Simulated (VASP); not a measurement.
# A slab model of Pb(110)-(1x2) missing row, part 2 of 3

Wanted: how Pb(110)-(1x2) missing row relaxes, and what it costs to take an electron out.

VASP 6.6.1; r2SCAN; plane waves and PAW (Pb).

So far. Step 2 (Relaxing the slab): The run ended after 12 ionic steps, 0.226 eV below its first step, once the forces on the free atoms met EDIFFG = -0.03.

**3. Vacuum level and density of states**

A static run writes the electrostatic potential without exchange and correlation (LVHAR), which is flat in the vacuum and gives the level to count from. The dipole correction cancels the field that unlike faces would set up across the vacuum.

INCAR reads:

```
SYSTEM = Pb
PREC = Normal
ENCUT = 300
EDIFF = 1E-06
NELM = 120
ISMEAR = -1
SIGMA = 0.1
LREAL = .FALSE.
ALGO = Normal
METAGGA = R2SCAN
LASPH = .TRUE.
NBANDS = 40
LORBIT = 11
LWAVE = .TRUE.
LCHARG = .TRUE.
IDIPOL = 3
LDIPOL = .TRUE.
DIPOL = 0.5 0.5 0.484
LVHAR = .TRUE.
LVACPOTAV = .TRUE.
LELF = .TRUE.
NEDOS = 1500
```

POSCAR reads:

```
Pb
1.0
    9.9000000000      0.0000000000      0.0000000000
    0.0000000000      3.5001785669      0.0000000000
    0.0000000000      0.0000000000     24.0003571337
Pb
9
Direct
    0.0000000000      0.0000000000      0.3665917024
    0.5000000000      0.0000000000      0.3599176616
    0.2572176758      0.5000000000      0.4243788698
    0.7427823242      0.5000000000      0.4243788698
    0.0000000000      0.0000000000      0.5020592601
    0.5000000000      0.0000000000      0.5004405559
    0.2450953065      0.5000000000      0.5693284012
    0.7549046935      0.5000000000      0.5693284012
    0.0000000000      0.0000000000      0.6377376743
```

KPOINTS reads:

```
Automatic mesh
0
Gamma
3 8 1
0 0 0
```

KPOINTS_OPT reads:

```
Line mode
14
Line-mode
Reciprocal
  0.00000000   0.00000000   0.00000000 GAMMA
 -0.50000000   0.00000000   0.00000000 X

 -0.50000000   0.00000000   0.00000000 X
 -0.50000000  -0.50000000   0.00000000 S

 -0.50000000  -0.50000000   0.00000000 S
  0.00000000  -0.50000000   0.00000000 Y

  0.00000000  -0.50000000   0.00000000 Y
  0.00000000   0.00000000   0.00000000 GAMMA

  0.00000000   0.00000000   0.00000000 GAMMA
 -0.50000000  -0.50000000   0.00000000 S
```

The projector-augmented-wave data sets are Pb (PBE family, release 64).

The run is started by

```bash
mpirun -np 4 vasp_std
```

The program printed:

```text
[banner, memory and clock lines left out]
running    4 mpi-ranks, on    1 nodes
 distrk:  each k-point on    4 cores,    1 groups
 distr:  one band on    1 cores,    4 groups

 POSCAR found type information on POSCAR Pb
 POSCAR found :  1 types and       9 ions
 [... a notice as in an earlier step ...]

 LDA part: xc-table for (None), standard interpolation
 POSCAR, INCAR and KPOINTS ok, starting setup
 FFT: planning ... GRIDC
 FFT: planning ... GRID_SOFT
 FFT: planning ... GRID
 WAVECAR not read
 entering main loop
       N       E                     dE             d eps       ncg     rms          rms(c)
DAV:   1    -0.311535585472E+03   -0.31154E+03   -0.69541E+03   800   0.396E+02
DAV:   2    -0.483414931625E+03   -0.17188E+03   -0.16137E+03  1184   0.888E+01
DAV:   3    -0.505752162677E+03   -0.22337E+02   -0.22023E+02   976   0.365E+01
DAV:   4    -0.506787576865E+03   -0.10354E+01   -0.10348E+01  1080   0.834E+00
DAV:   5    -0.506804276388E+03   -0.16700E-01   -0.16698E-01  1080   0.127E+00    0.134E+01
DAV:   6    -0.505372491591E+03    0.14318E+01   -0.32760E-01   904   0.239E+00    0.893E+00
DAV:   7    -0.505392672269E+03   -0.20181E-01   -0.28108E-01  1008   0.174E+00    0.107E+00
DAV:   8    -0.505396052045E+03   -0.33798E-02   -0.18414E-01   952   0.138E+00    0.704E-01
DAV:   9    -0.505382500448E+03    0.13552E-01   -0.62258E-02   928   0.819E-01    0.533E-01
DAV:  10    -0.505384230750E+03   -0.17303E-02   -0.69213E-03   920   0.281E-01    0.435E-01
DAV:  11    -0.505386743373E+03   -0.25126E-02   -0.45226E-03   912   0.225E-01    0.186E-01
DAV:  12    -0.505388310564E+03   -0.15672E-02   -0.31503E-03   960   0.164E-01    0.251E-01
DAV:  13    -0.505388584176E+03   -0.27361E-03   -0.19751E-04   912   0.435E-02    0.206E-01
DAV:  14    -0.505389445101E+03   -0.86092E-03   -0.84000E-05   896   0.331E-02    0.109E-01
DAV:  15    -0.505393086553E+03   -0.36415E-02   -0.20383E-03   944   0.113E-01    0.209E-01
DAV:  16    -0.505393135674E+03   -0.49121E-04   -0.83589E-05   960   0.264E-02    0.950E-02
DAV:  17    -0.505393674429E+03   -0.53876E-03   -0.71720E-05   896   0.218E-02    0.183E-02
DAV:  18    -0.505394424449E+03   -0.75002E-03   -0.10442E-04   936   0.222E-02    0.112E-02
DAV:  19    -0.505394891377E+03   -0.46693E-03   -0.65936E-05   936   0.177E-02    0.374E-02
DAV:  20    -0.505395054562E+03   -0.16319E-03   -0.22185E-05   920   0.119E-02    0.584E-03
DAV:  21    -0.505395097422E+03   -0.42860E-04   -0.52837E-06   864   0.624E-03    0.980E-03
DAV:  22    -0.505395126757E+03   -0.29336E-04   -0.25318E-06   848   0.471E-03    0.162E-03
DAV:  23    -0.505395146248E+03   -0.19491E-04   -0.31169E-06   872   0.471E-03    0.935E-04
DAV:  24    -0.505395155555E+03   -0.93065E-05   -0.83934E-07   832   0.404E-03    0.566E-04
DAV:  25    -0.505395167754E+03   -0.12199E-04   -0.11223E-06   768   0.410E-03    0.757E-04
DAV:  26    -0.505395169876E+03   -0.21227E-05   -0.23338E-07   784   0.213E-03    0.113E-03
DAV:  27    -0.505395171176E+03   -0.12992E-05   -0.17012E-07   736   0.175E-03    0.473E-04
DAV:  28    -0.505395171443E+03   -0.26788E-06   -0.91005E-08   744   0.126E-03
|                                                                             |
|           W    W    AA    RRRRR   N    N  II  N    N   GGGG   !!!           |
|           W    W   A  A   R    R  NN   N  II  NN   N  G    G  !!!           |
|           W    W  A    A  R    R  N N  N  II  N N  N  G       !!!           |
|           W WW W  AAAAAA  RRRRR   N  N N  II  N  N N  G  GGG   !            |
|           WW  WW  A    A  R   R   N   NN  II  N   NN  G    G                |
|           W    W  A    A  R    R  N    N  II  N    N   GGGG   !!!           |
|                                                                             |
|     Did not find any points to average over, which means that no vacuum     |
|     field-free region was found. Please increase the size of  your cell     |
|     in the dimension of the dipole correction to obtain accurate            |
|     workfunction values.                                                    |
|                                                                             |

   1 F= -.50539517E+03 E0= -.50533130E+03  d E =-.127744E+00
 Start KPOINTS_OPT (optional k-point list driver)
k-point batch [1-10\70]
       N       E                     dE             ncg
DAV:   1    -0.659456600069E+03   -0.12292E+04      800
DAV:   2    -0.205271536923E+04   -0.13933E+04     1080
DAV:   3    -0.226723504256E+04   -0.21452E+03     1048
DAV:   4    -0.227898194944E+04   -0.11747E+02     1080
DAV:   5    -0.227922287135E+04   -0.24092E+00     1208
DAV:   6    -0.227923008951E+04   -0.72182E-02     1128
DAV:   7    -0.227923039525E+04   -0.30574E-03     1248
DAV:   8    -0.227923040887E+04   -0.13618E-04     1112
DAV:   9    -0.227923040949E+04   -0.61860E-06      936
[...]
k-point batch [61-70\70]
       N       E                     dE             ncg
DAV:   1    -0.178512075262E+03   -0.64515E+04      800
DAV:   2    -0.195062899063E+04   -0.17721E+04     1216
DAV:   3    -0.217365889908E+04   -0.22303E+03      936
DAV:   4    -0.218361945707E+04   -0.99606E+01     1104
DAV:   5    -0.218375538121E+04   -0.13592E+00      992
DAV:   6    -0.218376025356E+04   -0.48723E-02     1096
DAV:   7    -0.218376039420E+04   -0.14065E-03     1008
DAV:   8    -0.218376040007E+04   -0.58651E-05      968
DAV:   9    -0.218376040027E+04   -0.19919E-06      632
 writing wavefunctions
```

Elapsed: 3.4 min, on 4 MPI ranks of Intel Xeon 6975P-C (Granite Rapids), shared host; peak memory 0.86 GiB.

OUTCAR, selected parts (step 3):

```text
The static configuration has the point symmetry C_2v.

 Found     10 irreducible k-points:

   k-points           NKPTS =     10   k-points in BZ     NKDIM =     10   number of bands    NBANDS=     40

   NELECT =      36.0000    total number of electrons

 dipolmoment           0.000000      0.000000     -0.001081 electrons x Angstroem

 E-fermi :  -0.9316

 k-point     1 :       0.0000    0.0000    0.0000
  band No.  band energies     occupation
    ...
     13      -2.3867      2.00000
     14      -2.2864      2.00000
     15      -1.7862      1.99961
     16      -1.5085      1.99377
     17      -1.2637      1.93023
     18       0.1925      0.00003
     19       0.4083      0.00000
     20       0.7687      0.00000
     21       1.6127      0.00000
     22       1.7793      0.00000
    ...

 k-point     2 :       0.3333    0.0000    0.0000
  band No.  band energies     occupation
    ...
     12      -3.5614      2.00000
     13      -3.2717      2.00000
     14      -2.2763      2.00000
     15      -1.8249      1.99974
     16      -1.1580      1.81170
     17      -0.3671      0.00704
     18       0.0627      0.00010
     19       0.3294      0.00001
     20       0.7723      0.00000
     21       1.5621      0.00000
    ...

  Total       -0.1493955     -1.5298308      0.0722389      0.0000000      0.0000000      0.0000000
  in kB       -0.2878095     -2.9472086      0.1391678      0.0000000      0.0000000      0.0000000
  external PRESSURE =      -1.0319501 kB  Pullay stress =       0.0000000 kB

 POSITION                                       TOTAL-FORCE (eV/Angst)
 -----------------------------------------------------------------------------------
      0.00000      0.00000      8.79833         0.000000     -0.000000     -0.002976
      4.95000      0.00000      8.63815         0.000000     -0.000000     -0.019873
      2.54645      1.75009     10.18524         0.005517     -0.000000      0.004659
      7.35355      1.75009     10.18524        -0.005517      0.000000      0.004659
      0.00000      0.00000     12.04960         0.000000     -0.000000     -0.017794
      4.95000      0.00000     12.01075         0.000000     -0.000000      0.011594
      2.42644      1.75009     13.66408         0.014642     -0.000000      0.013496
      7.47356      1.75009     13.66408        -0.014642     -0.000000      0.013496
      0.00000      0.00000     15.30593         0.000000     -0.000000     -0.007262
 -----------------------------------------------------------------------------------
    total drift:                               -0.000000     -0.000000      0.001008

  FREE ENERGIE OF THE ION-ELECTRON SYSTEM (eV)
  ---------------------------------------------------
  free  energy   TOTEN  =      -505.3951714434 eV

  energy  without entropy=     -505.2674276958  energy(sigma->0) =     -505.33129957

 vacuum level on the upper side and lower side of the slab         2.828         2.834

[... 7 parts as in an earlier step ...]

[... 6 further parts left out ...]
```

Numbers from this step:

- electronic cycles: 28
- free energy (TOTEN): -505.3952 eV
- Fermi energy: -0.9316 eV
- DOS at the Fermi level: 3.650 states/eV/cell
- dipole moment: 0, 0, -0.001081 e·Å
- vacuum levels: 2.828, 2.834 eV
- work functions of the upper and lower face: 3.760, 3.766 eV

The electronic bands at the labelled points (eV, zero at the Fermi level; # counts the bands kept):

| point | #15 | #16 | #17 | #18 | #19 | #20 | #21 | #22 |
| --- | --- | --- | --- | --- | --- | --- | --- | --- |
| Γ | -0.85 | -0.58 | -0.33 | 1.12 | 1.34 | 1.70 | 2.54 | 2.71 |
| 0.54 of the way | -0.78 | -0.40 | 0.57 | 0.73 | 1.25 | 1.85 | 2.50 | 2.68 |
| X | -1.10 | -0.01 | 0.57 | 1.15 | 1.40 | 1.92 | 2.21 | 2.48 |
| 0.46 of the way | -1.34 | -0.36 | -0.33 | 0.14 | 0.56 | 0.77 | 1.07 | 1.43 |
| S | -2.29 | -2.27 | -2.19 | -2.14 | -0.13 | 0.10 | 0.42 | 1.17 |
| 0.46 of the way | -2.24 | -1.90 | -1.83 | -1.78 | -0.38 | 0.20 | 0.61 | 1.16 |
| Y | -2.29 | -1.43 | -1.09 | -1.08 | -0.47 | -0.18 | 0.67 | 0.88 |
| 0.54 of the way | -0.83 | -0.81 | -0.67 | -0.37 | 0.09 | 0.60 | 0.73 | 1.28 |
| Γ | -0.85 | -0.58 | -0.33 | 1.12 | 1.34 | 1.70 | 2.54 | 2.71 |
| 0.54 of the way | -1.20 | -0.90 | -0.69 | -0.35 | 0.06 | 0.28 | 0.74 | 1.01 |
| S | -2.29 | -2.27 | -2.19 | -2.14 | -0.13 | 0.10 | 0.42 | 1.17 |

The density of states has structure finer than the step of the table below, so its rows give means over 1 eV, whole bins alone (the curve runs from -12.0 to 7.58 eV). Peaks (eV: height): total -2.3: 8.02, 1.3: 8.21, 2.5: 8.45, 4.6: 10.9; Pb s -10.0: 2.34, -8.5: 4.58, -7.3: 5.43; Pb p -2.3: 5.03, 1.3: 4.58, 2.5: 4.69, 4.4: 3.91; Pb d 1.3: 0.488, 2.4: 0.563, 3.3: 0.569, 4.4: 0.587.

Means over bins of 0.069 eV. Density of states against energy, zero at the Fermi level; means over each step; values in states/eV/cell:

```csv
energy (eV),total,Pb s,Pb p,Pb d
-11,1.64,1.25,0.0897,0.00248
-10,2.72,2.04,0.191,0.0111
-9,3.83,2.94,0.253,0.0298
-8,5.08,4.10,0.227,0.0471
-7,4.13,3.52,0.0954,0.0298
-6,0.0345,0.0304,2.1e-4,1.3e-4
-5,8.0e-4,0,4.8e-4,0
-4,0.444,0.00761,0.289,0.00506
-3,3.72,0.106,2.36,0.0610
-2,6.35,0.333,3.96,0.143
-1,5.13,0.330,3.09,0.160
0,4.62,0.273,2.67,0.196
1,5.81,0.247,3.27,0.329
2,6.57,0.212,3.64,0.442
3,7.47,0.188,3.99,0.529
4,8.19,0.142,3.52,0.495
5,9.58,0.118,2.99,0.500
6,4.26,0.0346,0.809,0.269
7,0.175,0.00341,0.0115,0.0176
```

Zero at the Fermi level. Planar average of the electrostatic potential against height:

height (Å), planar average of the electrostatic potential (eV) and a bar from the least value:
```
        0       3.77 ##############################
        1       3.77 ##############################
        2       3.77 ##############################
        3       3.77 ##############################
        4       3.77 ##############################
        5       3.76 ##############################
        6       3.73 ##############################
        7       3.34 #############################
        8      -1.63 #############
        9      -6.00 
       10      -6.00 
       11      -3.63 #######
       12      -5.58 #
       13      -5.36 ##
       14      -4.83 ####
       15      -1.23 ###############
       16       0.97 #####################
       17       3.55 #############################
       18       3.74 ##############################
       19       3.76 ##############################
       20       3.76 ##############################
       21       3.76 ##############################
       22       3.76 ##############################
       23       3.76 ##############################
```

Density of states in the PAW spheres, an atom over height of the layer and energy from the Fermi level.

Ten even steps from '_' (0.000 states/eV) to '@' (0.718 states/eV), each cell a mean:
```
==%%--====++
++++----==++
##++======##
++++++==++**
++++++++++++
==++++++++++
**++######++
**%%%%%%##**
====++++====
::::--==--::
__..::::....
____________
____________
____________
____________
____________
____________
____________
..::..::..::
%%**********
%%++@@%%@@##
++##******%%
```
Columns: height of the layer (Å) from 8.6 to 15.3 (not evenly spaced); rows upwards: energy from the Fermi level (eV) from -7.9 to 0.5.

ELF in the ca plane at fractional y = 0.000, with atoms of Pb within 0.2 Å of it. It is the smooth field of the valence electrons, not physical close to the nuclei.

Ten even steps from '0' (0.00) to '9' (0.96), each cell a mean:
```
00000136899999975579999986458999999742000000
00000024789999864458999874347899998631000000
00000012578887643235677643335788886421000000
00000001234554332212233322333455654210000000
00000000001122222211111122222222221000000000
00000000000011222211111122222111100000000000
00000000000112222211111122222110000000000000
00000000123333332221122222221100000000000000
00000013567776433223455432211000000000000000
00000135789998653346888864210000000000000000
00000247899999864568999986310000000000000000
00000257999999875579999997410000000000000000
00000247999999865579999997410000000000000000
00000136899998754457999975210000000000000000
00000024678887543335677643211000000000000000
00000001345554332222233322211100000000000000
00000000011122222211111122221100000000000000
00000000000111222211111122222110000000000000
00000000000112222211111122222211111000000000
00000000122333322211122222233334432100000000
00000002457776532223565433334577775310000000
00000024689998753347888764346899987531000000
00000135899999874579999985457999998741000000
00000136899999975589999986458999999742000000
```
Columns run along c (16.0 Å, from fractional 0.18 to 0.85 of the cell), rows up along a (9.9 Å). Atoms in or near the plane, at fractional coordinates: Pb at (0.37, 0.00), Pb at (0.36, 0.50), Pb at (0.50, 0.00), Pb at (0.50, 0.50), Pb at (0.64, 0.00).

Valence density in the ca plane at fractional y = 0.000, with atoms of Pb within 0.2 Å of it. It is the smooth field of the valence electrons, not physical close to the nuclei.

Ten even steps from '0' (0.00 e/Å³) to '9' (0.25 e/Å³), each cell a mean:
```
00000000269965786689855897678657984100000000
00000000147998875468988985567889963100000000
00000000024677654345677654446777631000000000
00000000011234443333344433344443210000000000
00000000000122333322222233433221100000000000
00000000000012334332112234432210000000000000
00000000000112334332212233332100000000000000
00000000001223344332222333321100000000000000
00000000023555544334555433211000000000000000
00000000247888754457888863210000000000000000
00000001379977875578878984210000000000000000
00000001489745776688645895200000000000000000
00000001379855776578756985210000000000000000
00000001258988865468888974210000000000000000
00000000135777654345677643210000000000000000
00000000012344443333333333221000000000000000
00000000001122334332222233322100000000000000
00000000000112334332112234432110000000000000
00000000000112334332112234433211000000000000
00000000001123333322223333433322100000000000
00000000012456543334455544444555421000000000
00000000136888864457888865457888752100000000
00000000258987776579877886568778974100000000
00000000269854687689744797677546985200000000
```
Columns run along c (16.0 Å, from fractional 0.18 to 0.85 of the cell), rows up along a (9.9 Å). Atoms in or near the plane, at fractional coordinates: Pb at (0.37, 0.00), Pb at (0.36, 0.50), Pb at (0.50, 0.00), Pb at (0.50, 0.50), Pb at (0.64, 0.00).

Electrostatic potential energy in the ca plane at fractional y = 0.000, with atoms of Pb within 0.2 Å of it. With pseudopotentials it is smooth inside the atoms' cores, unlike the true potential.

Ten even steps from '0' (-32 eV) to '9' (3 eV), each cell a mean:
```
99999999973000037872000038862000148999999999
99999999985211258985211268984211369999999999
99999999998655689998655789998655789999999999
99999999999999999999999999999999999999999999
99999999999999999999999999999999999999999999
99999999999999999999999999999999999999999999
99999999999999999999999999999999999999999999
99999999999999999999999999999999999999999999
99999999999878899999877899999999999999999999
99999999986323589986433589999999999999999999
99999999962000268973000158999999999999999999
99999999851000148861000038999999999999999999
99999999851000158962000148999999999999999999
99999999974111379984211369999999999999999999
99999999997656799998655789999999999999999999
99999999999999999999999999999999999999999999
99999999999999999999999999999999999999999999
99999999999999999999999999999999999999999999
99999999999999999999999999999999999999999999
99999999999999999999999999999999999999999999
99999999999877899999877899999878899999999999
99999999997433479997433579986433589999999999
99999999984100148973100148973000158999999999
99999999972000027862000037851000037999999999
```
Columns run along c (16.0 Å, from fractional 0.18 to 0.85 of the cell; values clipped at the 3rd and 97th percentile), rows up along a (9.9 Å). Atoms in or near the plane, at fractional coordinates: Pb at (0.37, 0.00), Pb at (0.36, 0.50), Pb at (0.50, 0.00), Pb at (0.50, 0.50), Pb at (0.64, 0.00).

The map of layer states is cut here 0.5 eV above the Fermi level, so it leaves out the states above that.

The vacuum level lies 3.76 eV above the Fermi level at the upper face; both faces agree, as the slab has next to no dipole.

The program found no field-free point at its default tolerance, but its printed level agrees with the flat part of the planar average.

On this mesh the fine structure of the density of states is sampling noise, and high empty states may be cut by the number of bands.

(Part 2 of 3 ends here.)

[Lines on the potential files, build, host, timing and source positions are cut from VASP's logs without a mark.]

[Logs are printed without paths, hosts, clocks, repeated set-up lines and the standing remarks that a program may print on its own settings, such as how far it seeks lower states.]

[Hosts, paths, dates, database ids (printed as entryN), source tags and the programs' standing remarks are cut or masked in the printed files.]

[Runs that stopped without an error message from VASP are left out.]

[In band tables of VASP the shares of atoms and orbitals are scaled to a sum of 1 inside the atoms' spheres.]
